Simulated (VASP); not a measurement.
# Settings for C₂H₂S: excitations by TDDFT

C₂H₂S, molecule in box, 5 atoms in the cell. PBE, TDDFT by the Casida equation; PAW potentials C, S, H (PBE set). VASP 6.6.1.

Wanted: first excitation within 0.05 eV.

Kernel: local xc kernel.

POSCAR of the starting run:
```
H2C2S
1.0
   13.1000000000      0.0000000000      0.0000000000
    0.0000000000     13.1000000000      0.0000000000
    0.0000000000      0.0000000000     13.1000000000
C S H
2 1 2
Direct
    0.4078793866      0.4750167933      0.5007770992
    0.4992916064      0.4840473315      0.5026244275
    0.6273984675      0.4860396918      0.5069984733
    0.3269633621      0.4680396948      0.4989679389
    0.6384671774      0.5868564887      0.4906320611
```

The series start from Conduction bands in the pairs: 36; Valence bands in the pairs: 6; Vacuum around the molecule (Å): 9; Plane-wave cutoff (eV): 400. Each series keeps the choices made before it, and each single choice may use up half of a tolerance. Times cover all steps of a run.

## Conduction bands in the pairs

| Conduction bands in the pairs | First excitation (eV) |
|---|---|
| 4 | 4.600 |
| 12 | 4.594 |
| 24 | 4.590 |
| 36 | 4.589 |
| 60 | 4.587 |
| 100 (reference) | 4.585 |

Chosen: 4, the loosest value from which every tighter one stays within half of the tolerance.

## Valence bands in the pairs

| Valence bands in the pairs | First excitation (eV) | Time (s) |
|---|---|---|
| 1 | 4.605 | 62 |
| 3 | 4.602 | 62 |
| 6 (reference) | 4.600 | 62 |

Chosen: 1.

## Vacuum around the molecule (Å)

| Vacuum around the molecule (Å) | First excitation (eV) |
|---|---|
| 6 | 4.587 |
| 9 | 4.605 |
| 12 (reference) | 4.604 |

Chosen: 6.

## Plane-wave cutoff (eV)

| Plane-wave cutoff (eV) | First excitation (eV) | Time (s) |
|---|---|---|
| 280 | 4.588 | 16 |
| 340 | 4.582 | 20 |
| 400 | 4.587 | 33 |
| 480 (reference) | 4.579 | 30 |

Chosen: 280.

## All choices together

| Input | First excitation (eV) | Time (s) |
|---|---|---|
| one pair of orbitals (naive) | 4.606 | 62 |
| chosen settings | 4.588 | 16 |
| reference settings throughout | 4.585 | 296 |

The tolerance is met.

## The input

INCAR.step1:
```
SYSTEM = H2C2S
ALGO = Normal
CSHIFT = 0.1
EDIFF = 1E-7
ENCUT = 280
GGA = PE
ISMEAR = 0
LASPH = .TRUE.
LCHARG = .FALSE.
LOPTICS = .TRUE.
LWAVE = .TRUE.
NBANDS = 48
NEDOS = 2000
PREC = Accurate
SIGMA = 0.02
```

INCAR.step2:
```
SYSTEM = H2C2S
ALGO = TDHF
ANTIRES = 0
CSHIFT = 0.15
EDIFF = 1E-7
ENCUT = 280
ENCUTGW = 150
GGA = PE
IBSE = 2
ISMEAR = 0
ISTART = 1
LADDER = .FALSE.
LASPH = .TRUE.
LCHARG = .FALSE.
LFXC = .TRUE.
LHARTREE = .TRUE.
LWAVE = .FALSE.
NBANDS = 48
NBANDSO = 1
NBANDSV = 4
NBSEEIG = 6
NOMEGA = 1000
OMEGAMAX = 25
PREC = Accurate
PRECFOCK = Fast
SIGMA = 0.02
```

KPOINTS:
```
k-points
0
Gamma
  1 1 1
```

POSCAR:
```
H2C2S
1.0
   10.1000000000      0.0000000000      0.0000000000
    0.0000000000     10.1000000000      0.0000000000
    0.0000000000      0.0000000000     10.1000000000
C S H
2 1 2
Direct
    0.3805168281      0.4675960388      0.5010079208
    0.4990811925      0.4793089150      0.5034039604
    0.6652395964      0.4818930655      0.5090772277
    0.2755663410      0.4585465349      0.4986613861
    0.6795960420      0.6126554457      0.4878495050
```

Commands (each step's output is kept before the next begins):
```
cat potpaw_PBE.64/C/POTCAR potpaw_PBE.64/S/POTCAR potpaw_PBE.64/H/POTCAR > POTCAR
cp INCAR.step1 INCAR
mpirun -np 4 vasp_gam > vasp.out
cp INCAR.step2 INCAR
mpirun -np 4 vasp_gam > vasp.out
```

The naive input happens to agree within the tolerance here, in 62 s.

The chosen input took VASP 6.6.1 16 s on 4 cores (Intel Xeon Platinum 8259CL @ 2.50GHz (Skylake/Cascade Lake)), a shared host.
